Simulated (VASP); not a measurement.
Method: modified Becke-Johnson potential (mBJ), VASP's PBE PAW potentials (set 64) (plane waves; VASP 6.6.1).

A VASP calculation is set up with these files.

**POSCAR**
```
GaP
1
    5.4185492719     0.0000000000     0.0000000000
    0.0000000000     3.8470111874     0.0000000000
    0.0000000000     0.0000000000     3.8470111874
Ga P
2 2
Direct
  0.0000000000   0.0000000000   0.0000000000
  0.5000000000   0.5000000000   0.5000000000
  0.2500000000   0.0000000000   0.5000000000
  0.7500000000   0.5000000000   0.0000000000
```

### KPOINTS_OPT
```
k-points along high-symmetry lines
15
Line-mode
Reciprocal
  0.000000   0.000000   0.000000 ! GAMMA
  0.500000   0.500000   0.000000 ! S

  0.000000   0.000000   0.000000 ! GAMMA
  0.000000   0.000000   0.500000 ! Z

  0.000000   0.000000   0.000000 ! GAMMA
  0.500000   0.000000   0.000000 ! X

  0.000000   0.000000   0.000000 ! GAMMA
  0.000000   0.500000   0.000000 ! Y

  0.000000   0.000000   0.000000 ! GAMMA
  0.500000   0.000000   0.500000 ! U

  0.000000   0.000000   0.000000 ! GAMMA
  0.000000   0.500000   0.500000 ! T

  0.500000   0.500000   0.000000 ! S
  0.500000   0.500000   0.500000 ! R

  0.000000   0.000000   0.500000 ! Z
  0.500000   0.500000   0.500000 ! R
```

INCAR:
```
EDIFF  =  1E-6   ! SCF stop (eV)
LMAXMIX  =  4
PREC  =  Accurate
SYSTEM  =  GaP
METAGGA  =  MBJ
ISMEAR  =  0   ! Gaussian
LREAL  =  .False.
ISIF  =  0
LCHARG  =  .False.
LMIXTAU  =  .True.
LASPH  =  .True.   ! aspherical one-centre terms
LORBIT  =  11   ! lm-projected
SIGMA  =  0.05
ALGO  =  Normal   ! blocked Davidson
LWAVE  =  .False.
NELM  =  200   ! most electronic steps
ENCUT  =  400   ! plane-wave cut-off (eV)
```

KPOINTS:
```
Automatic mesh
0
Gamma
4 6 6
0 0 0
```

POTCAR, in this order: Ga_d P (PBE.64 set). Program: vasp_std. Read from the step before: WAVECAR.

The run wrote:

**OSZICAR**
```
       N       E                     dE             d eps       ncg     rms          rms(c)
DAV:   1     0.260926205660E+03    0.26093E+03   -0.47930E+00  1740   0.316E+01    0.195E+00
DAV:   2     0.260774115403E+03   -0.15209E+00   -0.29340E+00  1518   0.142E+01    0.469E+00
DAV:   3     0.260918884203E+03    0.14477E+00   -0.14894E-01  1512   0.361E+00    0.420E+00
DAV:   4     0.262099666639E+03    0.11808E+01   -0.17176E-01  1872   0.462E+00    0.242E+00
DAV:   5     0.262575431284E+03    0.47576E+00   -0.13535E-01  1338   0.276E+00    0.154E+00
DAV:   6     0.262942560588E+03    0.36713E+00   -0.32938E-02  1344   0.116E+00    0.761E-01
DAV:   7     0.263131012347E+03    0.18845E+00   -0.70383E-03  1490   0.670E-01    0.285E-01
DAV:   8     0.263118375938E+03   -0.12636E-01   -0.49737E-03  1356   0.501E-01    0.170E-01
DAV:   9     0.263001139255E+03   -0.11724E+00   -0.31134E-03  1394   0.529E-01    0.502E-02
DAV:  10     0.263004528254E+03    0.33890E-02   -0.16020E-04  1540   0.882E-02    0.513E-02
DAV:  11     0.263009799525E+03    0.52713E-02   -0.14949E-05  1258   0.267E-02    0.514E-02
DAV:  12     0.263007068221E+03   -0.27313E-02   -0.16100E-05  1704   0.541E-02    0.579E-02
DAV:  13     0.262984145025E+03   -0.22923E-01   -0.31742E-04  1918   0.265E-01    0.217E-01
DAV:  14     0.262982170487E+03   -0.19745E-02   -0.11612E-04  1372   0.938E-02    0.120E-01
DAV:  15     0.262985252728E+03    0.30822E-02   -0.56027E-05  1402   0.464E-02    0.442E-02
DAV:  16     0.262985038428E+03   -0.21430E-03   -0.69278E-06  1534   0.187E-02    0.284E-02
DAV:  17     0.262985661662E+03    0.62323E-03   -0.15599E-06   960   0.141E-02    0.204E-02
DAV:  18     0.262984728861E+03   -0.93280E-03   -0.21136E-06  1062   0.127E-02    0.725E-03
DAV:  19     0.262985505186E+03    0.77633E-03   -0.75381E-07   738   0.917E-03    0.961E-04
DAV:  20     0.262985132541E+03   -0.37264E-03   -0.21213E-07   714   0.443E-03    0.192E-03
DAV:  21     0.262985024346E+03   -0.10820E-03   -0.54428E-08   720   0.231E-03    0.206E-03
DAV:  22     0.262985045750E+03    0.21404E-04   -0.20755E-08   708   0.139E-03    0.200E-03
DAV:  23     0.262984774132E+03   -0.27162E-03   -0.15515E-08   726   0.985E-04    0.933E-04
DAV:  24     0.262984937790E+03    0.16366E-03   -0.11844E-08   732   0.105E-03    0.107E-03
DAV:  25     0.262985111581E+03    0.17379E-03   -0.51909E-09   708   0.963E-04    0.116E-04
DAV:  26     0.262985102667E+03   -0.89146E-05   -0.33263E-09   732   0.439E-04    0.109E-04
DAV:  27     0.262985149016E+03    0.46350E-04   -0.79394E-10   720   0.263E-04    0.994E-05
DAV:  28     0.262985155278E+03    0.62621E-05   -0.49079E-10   732   0.173E-04    0.331E-05
DAV:  29     0.262985163435E+03    0.81563E-05   -0.17644E-10   702   0.139E-04    0.102E-04
DAV:  30     0.262985158950E+03   -0.44848E-05   -0.90112E-11   714   0.816E-05    0.725E-05
DAV:  31     0.262985145502E+03   -0.13448E-04   -0.41881E-11   696   0.764E-05    0.763E-06
DAV:  32     0.262985148425E+03    0.29228E-05   -0.23634E-11   714   0.464E-05    0.120E-05
DAV:  33     0.262985146945E+03   -0.14799E-05   -0.11885E-11   702   0.295E-05    0.437E-06
DAV:  34     0.262985146679E+03   -0.26586E-06   -0.42508E-12   714   0.198E-05
   1 F= 0.26298515E+03 E0= 0.26298515E+03  d E =-.899411E-16
       N       E                     dE             ncg
       N       E                     dE             ncg
       N       E                     dE             ncg
       N       E                     dE             ncg
```

OUTCAR:
```
------------------------ aborting loop because EDIFF is reached ----------------------------------------
  volume of cell :       80.19
      direct lattice vectors                 reciprocal lattice vectors
     5.418549272  0.000000000  0.000000000     0.184551242  0.000000000  0.000000000
     0.000000000  3.847011187  0.000000000     0.000000000  0.259942057  0.000000000
     0.000000000  0.000000000  3.847011187     0.000000000  0.000000000  0.259942057
  FREE ENERGIE OF THE ION-ELECTRON SYSTEM (eV)
  ---------------------------------------------------
  free  energy   TOTEN  =       262.9851466788 eV

  energy  without entropy=      262.9851466788  energy(sigma->0) =      262.98514668

     CMBJ =    1.0000

     CMBJA=   -0.0120

     CMBJB=    1.0230

     CMBJE=    0.5000

    CMBJ =    1.2192

 total charge

# of ion       s       p       d       tot
------------------------------------------
    1        0.743   0.720  10.025  11.488
    2        0.743   0.720  10.025  11.488
    3        0.992   1.589   0.000   2.582
    4        0.992   1.589   0.000   2.582
--------------------------------------------------
tot          3.471   4.618  20.050  28.139
```
(Selected blocks of OUTCAR.)

### OUTCAR
```
 val. band max:        4.6290457644   @ k =   0.0000   0.0000   0.0000

 cond. band min:       7.0039905905   @ k =   0.0000   0.0000   0.0000


 Fermi energy:         4.8955758447

 k-point     1 :       0.0000    0.0000    0.0000
  band No.  band energies     occupation
      1     -10.1446      2.00000
      2     -10.0260      2.00000
      3     -10.0260      2.00000
      4     -10.0239      2.00000
      5      -9.9618      2.00000
      6      -9.9618      2.00000
      7      -9.9108      2.00000
      8      -9.8780      2.00000
      9      -9.8761      2.00000
     10      -9.8553      2.00000
     11      -7.7090      2.00000
     12      -4.7950      2.00000
     13      -1.7629      2.00000
     14       2.0313      2.00000
     15       2.0313      2.00000
     16       4.6030      2.00000
     17       4.6030      2.00000
     18       4.6290      2.00000
     19       7.0040      0.00000
     20       7.2327      0.00000
     21       7.6424      0.00000
     22       9.2217      0.00000

 k-point     2 :       0.2500    0.0000    0.0000
  band No.  band energies     occupation
      1     -10.1305      2.00000
      2     -10.0466      2.00000
      3     -10.0169      2.00000
      4     -10.0169      2.00000
      5      -9.9716      2.00000
      6      -9.9716      2.00000
      7      -9.9053      2.00000
      8      -9.8818      2.00000
      9      -9.8731      2.00000
     10      -9.8583      2.00000
     11      -7.4389      2.00000
     12      -5.5622      2.00000
     13      -0.6980      2.00000
     14       2.2910      2.00000
     15       2.2910      2.00000
     16       3.3325      2.00000
     17       4.0151      2.00000
     18       4.0151      2.00000
     19       7.0088      0.00000
     20       7.9266      0.00000
     21       8.4348      0.00000
     22       8.9747      0.00000

 k-point     3 :       0.5000    0.0000    0.0000
  band No.  band energies     occupation
      1     -10.0926      2.00000
...
```

mBJ is a potential without an energy functional, so only the levels count.

The compound is GaP in the zinc blende structure. This is a bulk cell with no vacuum, set up for a (110) film at zero in-plane strain. It is slightly tetragonal (ratio of long to short axis 1.4085, against √2 in cubic zinc blende), which splits the top of the valence band at Γ.

The four-atom cell folds an X point of the primitive cell's zone onto Γ, so the two band edges printed at Γ don't make the gap direct: GaP's gap is indirect. The printed edges are also those of the mesh alone. Along the line Γ–X of this cell the conduction band dips lower, and the gap is 2.327 eV.
